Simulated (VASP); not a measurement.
All values below come from PBE GGA, VASP's PBE PAW potentials (set 64) (plane waves; VASP).

Input for VASP

File KPOINTS:
```
Automatic mesh
0
G
 8 8 8
0 0 0
```

**INCAR**
```
ALGO=Normal
EDIFF=1E-8
EDIFFG=-0.001
ENCUT=400
GGA=PE
IBRION=1
ISIF=2
ISMEAR=0
LASPH=T
LCHARG=F
LMAXMIX=4
LREAL=F
LWAVE=F
NELM=100
NSW=30
PREC=Accurate
SIGMA=0.05
SYSTEM=GaP
```

POSCAR:
```
GaP
1
    0.0000000000     2.7320378536     2.7320378536
    2.7320378536     0.0000000000     2.7320378536
    2.7320378536     2.7320378536     0.0000000000
Ga P
1 1
Direct
  0.0000000000   0.0000000000   0.0000000000
  0.2500000000   0.2500000000   0.2500000000
```

POTCAR, in this order: Ga_d P (PBE.64 set). Program: vasp_std.

Output

### OUTCAR
```
 ion  position               nearest neighbor table
   1  0.000  0.000  0.000-   2 2.37   2 2.37   2 2.37   2 2.37
   2  0.250  0.250  0.250-   1 2.37   1 2.37   1 2.37   1 2.37
  LATTYP: Found a face centered cubic cell.
 ALAT       =     5.4640757072
 Subroutine PRICEL returns:
 Original cell was already a primitive cell.
 Subroutine GETGRP returns: Found 24 space group operations
The static configuration has the point symmetry T_d .
The dynamic configuration has the point symmetry T_d .
 Subroutine INISYM returns: Found 24 space group operations
 Subroutine IBZKPT returns following result:
 Found     29 irreducible k-points:

 Following reciprocal coordinates:
            Coordinates               Weight
  0.000000  0.000000  0.000000      1.000000
  0.125000  0.000000  0.000000      8.000000
  0.250000  0.000000  0.000000      8.000000
  0.375000  0.000000  0.000000      8.000000
  0.500000  0.000000  0.000000      4.000000
  0.125000  0.125000  0.000000      6.000000
  0.250000  0.125000  0.000000     24.000000
  0.375000  0.125000  0.000000     24.000000
  0.500000  0.125000  0.000000     24.000000
 -0.375000  0.125000  0.000000     24.000000
 -0.250000  0.125000  0.000000     24.000000
 -0.125000  0.125000  0.000000     12.000000
  0.250000  0.250000  0.000000      6.000000
  0.375000  0.250000  0.000000     24.000000
  0.500000  0.250000  0.000000     24.000000
 -0.375000  0.250000  0.000000     24.000000
 -0.250000  0.250000  0.000000     12.000000
  0.375000  0.375000  0.000000      6.000000
  0.500000  0.375000  0.000000     24.000000
 -0.375000  0.375000  0.000000     12.000000
  0.500000  0.500000  0.000000      3.000000
  0.375000  0.250000  0.125000     24.000000
  0.500000  0.250000  0.125000     48.000000
 -0.375000  0.250000  0.125000     24.000000
...
```

OSZICAR:
```
       N       E                     dE             d eps       ncg     rms          rms(c)
DAV:   1     0.694952608634E+02    0.69495E+02   -0.84020E+03   794   0.167E+03
DAV:   2    -0.442720516398E+01   -0.73922E+02   -0.71209E+02   839   0.287E+02
DAV:   3    -0.930622174336E+01   -0.48790E+01   -0.48609E+01   954   0.679E+01
DAV:   4    -0.938451958213E+01   -0.78298E-01   -0.78271E-01   933   0.939E+00
DAV:   5    -0.938609196274E+01   -0.15724E-02   -0.15723E-02   935   0.114E+00    0.422E+00
DAV:   6    -0.914438483092E+01    0.24171E+00   -0.46755E-01  1141   0.127E+01    0.278E+00
DAV:   7    -0.911850553561E+01    0.25879E-01   -0.11536E-01   960   0.248E+00    0.112E+00
DAV:   8    -0.911862241375E+01   -0.11688E-03   -0.14638E-02   879   0.181E+00    0.163E-01
DAV:   9    -0.911899104036E+01   -0.36863E-03   -0.16261E-03   989   0.703E-01    0.914E-02
DAV:  10    -0.911905340007E+01   -0.62360E-04   -0.12704E-04  1047   0.121E-01    0.433E-02
DAV:  11    -0.911912741556E+01   -0.74015E-04   -0.10992E-04   824   0.107E-01    0.642E-03
DAV:  12    -0.911912671736E+01    0.69820E-06   -0.43862E-06  1006   0.340E-02    0.282E-03
DAV:  13    -0.911912713855E+01   -0.42119E-06   -0.13916E-06   854   0.114E-02    0.175E-03
DAV:  14    -0.911912706902E+01    0.69537E-07   -0.10615E-07  1009   0.410E-03    0.147E-03
DAV:  15    -0.911912706351E+01    0.55070E-08   -0.10519E-08   633   0.901E-04
   1 F= -.91191271E+01 E0= -.91191271E+01  d E =-.911913E+01
```

File OUTCAR:
```
------------------------ aborting loop because EDIFF is reached ----------------------------------------
  FORCE on cell =-STRESS in cart. coord.  units (eV):
  Direction    XX          YY          ZZ          XY          YZ          ZX
  --------------------------------------------------------------------------------------
  Total        0.4169094      0.4169094      0.4169094      0.0000000      0.0000000     -0.0000000
  in kB       16.3780482     16.3780482     16.3780482      0.0000000      0.0000000     -0.0000000
  external PRESSURE =      16.3780482 kB  Pullay stress =       0.0000000 kB
  volume of cell :       40.78
      direct lattice vectors                 reciprocal lattice vectors
     0.000000000  2.732037854  2.732037854    -0.183013570  0.183013570  0.183013570
     2.732037854  0.000000000  2.732037854     0.183013570 -0.183013570  0.183013570
     2.732037854  2.732037854  0.000000000     0.183013570  0.183013570 -0.183013570
  FREE ENERGIE OF THE ION-ELECTRON SYSTEM (eV)
  ---------------------------------------------------
  free  energy   TOTEN  =        -9.1191270635 eV

  energy  without entropy=       -9.1191270635  energy(sigma->0) =       -9.11912706

 reached required accuracy - stopping structural energy minimisation
```
(Selected blocks of OUTCAR.)

### OUTCAR
```
 val. band max:        4.5765396033   @ k =   0.0000   0.0000   0.0000

 cond. band min:       6.2260327515   @ k =   0.5000   0.0000   0.0000


 Fermi energy:         4.8330169172

 k-point     1 :       0.0000    0.0000    0.0000
  band No.  band energies     occupation
      1      -9.9608      2.00000
      2      -9.9608      2.00000
      3      -9.9608      2.00000
      4      -9.8633      2.00000
      5      -9.8633      2.00000
      6      -7.8595      2.00000
      7       4.5765      2.00000
      8       4.5765      2.00000
      9       4.5765      2.00000
     10       6.3407      0.00000
     11       8.4677      0.00000
     12       8.4677      0.00000
     13       8.4677      0.00000

 k-point     2 :       0.1250    0.0000    0.0000
  band No.  band energies     occupation
      1      -9.9742      2.00000
      2      -9.9563      2.00000
      3      -9.9563      2.00000
      4      -9.8635      2.00000
      5      -9.8635      2.00000
      6      -7.6591      2.00000
      7       2.9495      2.00000
      8       4.3497      2.00000
      9       4.3497      2.00000
     10       6.9855      0.00000
     11       8.8142      0.00000
     12       8.8142      0.00000
     13       9.0315      0.00000

 k-point     3 :       0.2500    0.0000    0.0000
  band No.  band energies     occupation
      1     -10.0034      2.00000
      2      -9.9466      2.00000
      3      -9.9466      2.00000
      4      -9.8624      2.00000
      5      -9.8624      2.00000
      6      -7.0913      2.00000
      7       0.7182      2.00000
      8       3.9215      2.00000
      9       3.9215      2.00000
     10       6.7069      0.00000
     11       9.3187      0.00000
     12       9.3187      0.00000
     13      10.8905      0.00000

 k-point     4 :       0.3750    0.0000    0.0000
  band No.  band energies     occupation
      1     -10.0298      2.00000
      2      -9.9391      2.00000
      3      -9.9391      2.00000
...
```

The compound is GaP in the zinc blende structure. This cell is one point of a volume scan, at 0.98 of the reference volume.
